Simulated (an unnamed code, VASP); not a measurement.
**Two plane-wave programs on Li2B**

INCAR

```
PREC = Accurate
ENCUT = 600
EDIFF = 1E-6
ISMEAR = 0
SIGMA = 0.1
LREAL = F
LASPH = T
NELM = 80
ALGO = Normal
ISIF = 3
LWAVE = F
LCHARG = F
GGA = PE
IBRION = 2
NSW = 90
EDIFFG = -0.04
```

Contents of KPOINTS:

```
regular mesh
0
Gamma
  12 12 2
```

The input POSCAR:

```
Li2B
1.0
    2.0595510500      0.0000000000      0.0000000000
   -1.0297755300      1.7836235300      0.0000000000
    0.0000000000      0.0000000000     10.9660448900
Li B
2 1
Direct
    0.6666666700      0.3333333300      0.9079995200
    0.6666666700      0.3333333300      0.0920004800
    0.3333333300      0.6666666700      0.0000000000
```

Input for the unnamed code:

```yaml
crystal:
  lattice:
    - [2.05955105, 0.0, 0.0]
    - [-1.02977553, 1.78362353, 0.0]
    - [0.0, 0.0, 10.96604489]
  atoms:
    - { symbol: Li, position: [0.66666667, 0.33333333, 0.90799952] }
    - { symbol: Li, position: [0.66666667, 0.33333333, 0.09200048] }
    - { symbol: B, position: [0.33333333, 0.66666667, 0.0] }
basis:
  ecutwfc: 420
kpoints:
  mp_grid: { grid: [12, 12, 2] }
hamiltonian:
  xc: pbe
scf:
  occupations: { method: gaussian, width: 0.1 }
  lower_state_search: "off"
output:
  forces: true
  stress: true
  eigenvalues: true
relax:
  adjacent_minimum: "off"
  f_tol: 0.04
  max_steps: 70
  cell: { stress_tol: 0.4 }
```

Change from the starting cell: species swapped into the WS2 type (P-6m2, No. 187).

Alike in both runs: task relaxation of cell and atoms; functional PBE; k mesh 12 × 12 × 2; occupations gaussian, width 0.1 eV; no spin polarisation.

|  | VASP | unnamed code |
| --- | --- | --- |
| version | VASP 6.6.1 | unnamed code |
| potentials or method | VASP PAW PBE potentials, release 64 (Li_sv, B) | scalar-relativistic, plane waves, PAW |
| plane-wave cutoff (eV) | 600 | 420 |
| valence electrons in the cell | 9 | 9 |

|  | VASP | unnamed code | unnamed code less VASP |
| --- | --- | --- | --- |
| gap on the k mesh at the Fermi level, each at its own relaxed structure (eV) | none | none | - |
| relaxed volume (Å³/atom) | 10.71 | 11.18 | +0.467 |
| relaxed cell length with the largest relative difference (Å) | 2.430 | 2.479 | +0.0490 |
| energy change over the relaxation (meV/atom) | -3109 | -3092 | +17.4 |

A gap of «none» marks a metal or a gap that the smearing closes.

Caveats: the cutoff is under 1.25 times the usual one of these potentials, so pressure, stress and relaxed cells hold a basis-set (Pulay) error (VASP); the volume moved by over 15 % (VASP).

Run times:

- unnamed code: 56 s of wall time on 1 thread of an Arm Neoverse V1, started by `dft run input.yaml --threads 1 --pin off --max-ram 2560MiB --backend cpu --events-out ev --progress --plain --runs-dir out`.

Each time is that of a single run on a shared host, so it is rough. The unnamed code's time covers its whole relaxation, of 25 steps. The unnamed code was a development build.
